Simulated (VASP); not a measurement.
Computed with RPBE GGA, VASP's PBE PAW potentials (set 64) (plane waves; VASP).

A VASP calculation is set up with these files.

**KPOINTS**
```
kpoints
0
Gamma
13 13 10
```

**INCAR**
```
SYSTEM=AlB2
ENCUT=520   ! plane-wave cut-off (eV)
ISIF=2   ! forces and stress, cell fixed
GGA=RP
LCHARG=.TRUE.
LORBIT=11   ! lm-projected
LASPH=.TRUE.
LEFG=.TRUE.
ALGO=Normal   ! blocked Davidson
ISMEAR=-5   ! tetrahedra, Bloechl
LREAL=.FALSE.   ! projection in real space or not
NELM=100
EDIFF=1E-7
PREC=Accurate
NEDOS=601   ! DOS grid
LWAVE=.FALSE.
```

**POSCAR**
```
AlB2
1.0
  1.5110474779  -2.6172105334   0.0000000000
  1.5110474779   2.6172105334   0.0000000000
  0.0000000000   0.0000000000   3.3130582665
Al B
1 2
Cartesian
  0.0000000000   0.0000000000   0.0000000000
  1.5110474779   0.8724052559   1.6565291333
  1.5110474779  -0.8724052559   1.6565291333
```

POTCAR, in this order: Al B (PBE.64 set). Program: vasp_std.

Output of the run:

File OSZICAR:
```
       N       E                     dE             d eps       ncg     rms          rms(c)
DAV:   1     0.852094640976E+01    0.85209E+01   -0.39256E+03  2120   0.875E+02
DAV:   2    -0.175482484216E+02   -0.26069E+02   -0.25269E+02  2944   0.123E+02
DAV:   3    -0.178748589757E+02   -0.32661E+00   -0.32374E+00  2648   0.169E+01
DAV:   4    -0.178756346243E+02   -0.77565E-03   -0.79355E-03  3264   0.751E-01
DAV:   5    -0.178756352726E+02   -0.64832E-06   -0.63907E-06  2744   0.138E-02    0.561E+00
DAV:   6    -0.165976164483E+02    0.12780E+01   -0.28064E+00  2288   0.973E+00    0.266E+00
DAV:   7    -0.164153838743E+02    0.18223E+00   -0.93253E-01  2680   0.562E+00    0.903E-01
DAV:   8    -0.164131220339E+02    0.22618E-02   -0.14219E-02  2216   0.133E+00    0.214E-01
DAV:   9    -0.164130999415E+02    0.22092E-04   -0.10484E-03  2880   0.214E-01    0.878E-02
DAV:  10    -0.164130992701E+02    0.67143E-06   -0.18241E-05  2784   0.437E-02    0.228E-02
DAV:  11    -0.164130957916E+02    0.34785E-05   -0.23326E-06  2888   0.136E-02    0.474E-03
DAV:  12    -0.164130953054E+02    0.48621E-06   -0.48850E-08  2000   0.202E-03    0.111E-03
DAV:  13    -0.164130952930E+02    0.12426E-07   -0.45497E-09  1552   0.774E-04
   1 F= -.16413095E+02 E0= -.16413095E+02  d E =0.000000E+00
```

### OUTCAR
```
------------------------ aborting loop because EDIFF is reached ----------------------------------------
  FORCE on cell =-STRESS in cart. coord.  units (eV):
  Direction    XX          YY          ZZ          XY          YZ          ZX
  --------------------------------------------------------------------------------------
  Total        0.0719119      0.0719118     -0.2230495      0.0000000      0.0000000      0.0000000
  in kB        4.3967852      4.3967836    -13.6375402      0.0000000      0.0000000      0.0000000
  external PRESSURE =      -1.6146572 kB  Pullay stress =       0.0000000 kB
  volume of cell :       26.20
      direct lattice vectors                 reciprocal lattice vectors
     1.511047478 -2.617210533  0.000000000     0.330896287 -0.191043095  0.000000000
     1.511047478  2.617210533  0.000000000     0.330896287  0.191043095  0.000000000
     0.000000000  0.000000000  3.313058267     0.000000000  0.000000000  0.301835923
 POSITION                                       TOTAL-FORCE (eV/Angst)
 -----------------------------------------------------------------------------------
      0.00000      0.00000      0.00000         0.000000     -0.000000      0.000000
      1.51105      0.87241      1.65653         0.000000     -0.000000      0.000000
      1.51105     -0.87241      1.65653        -0.000000      0.000000      0.000000
 -----------------------------------------------------------------------------------
    total drift:                                0.000000     -0.000000      0.000000
  FREE ENERGIE OF THE ION-ELECTRON SYSTEM (eV)
  ---------------------------------------------------
  free  energy   TOTEN  =       -16.4130952930 eV

  energy  without entropy=      -16.4130952930  energy(sigma->0) =      -16.41309529

 total charge

# of ion       s       p       d       tot
------------------------------------------
    1        0.356   0.339   0.000   0.695
    2        0.675   1.317   0.000   1.992
    3        0.675   1.317   0.000   1.992
--------------------------------------------------
tot          1.707   2.973   0.000   4.680

 Electric field gradients after diagonalization (V/A^2)
 (convention: |V_zz| > |V_xx| > |V_yy|)
----------------------------------------------------------------------
 ion       V_xx      V_yy      V_zz     asymmetry (V_yy - V_xx)/ V_zz
----------------------------------------------------------------------
   1      -0.267    -0.267     0.534       0.000
   2      -6.127    -6.126    12.253       0.000
   3      -6.127    -6.126    12.253       0.000
```
(Selected blocks of OUTCAR.)

**OUTCAR**
```
 val. band max:        9.9666433913   @ k =   0.2308   0.1538   0.3000

 cond. band min:       9.7611951497   @ k =   0.1538   0.0769   0.0000


 Fermi energy:         9.9511506894

 k-point     1 :       0.0000    0.0000    0.0000
  band No.  band energies     occupation
      1      -5.7378      2.00000
      2       4.6989      2.00000
      3       8.3686      2.00000
      4       8.3687      2.00000
      5       9.0480      2.23830
      6      13.3091      0.00000
      7      13.3092      0.00000
      8      16.6600      0.00000

 k-point     2 :       0.0769    0.0000    0.0000
  band No.  band energies     occupation
      1      -5.6279      2.00000
      2       4.8112      2.00000
      3       7.7342      2.00000
      4       8.0384      2.00000
      5       9.1434      2.15752
      6      13.2083      0.00000
      7      13.8513      0.00000
      8      16.8610      0.00000

 k-point     3 :       0.1538    0.0000    0.0000
  band No.  band energies     occupation
      1      -5.2989      2.00000
      2       5.1468      2.00000
      3       6.2577      2.00000
      4       7.3363      2.00000
      5       9.4378      1.71925
      6      12.8611      0.00000
      7      15.1756      0.00000
      8      17.2485      0.00000

 k-point     4 :       0.2308    0.0000    0.0000
  band No.  band energies     occupation
      1      -4.7528      2.00000
      2       4.4995      2.00000
      3       5.7009      2.00000
      4       6.6108      2.00000
      5       9.9186      0.31597
      6      12.4113      0.00000
      7      15.8527      0.00000
      8      16.8761      0.00000

 k-point     5 :       0.3077    0.0000    0.0000
  band No.  band energies     occupation
      1      -3.9935      2.00000
      2       2.7248      2.00000
      3       6.0110      2.00000
      4       6.4601      2.00000
      5      10.5456     -0.00001
      6      12.0434      0.00000
      7      14.0672      0.00000
...
```

For a metal the tetrahedron method with Blöchl corrections gives inexact stress and forces.

The compound is AlB2 in the AlB2 type structure. It was relaxed first. The electron count is odd and the run is not spin-polarised, which forces a metal.
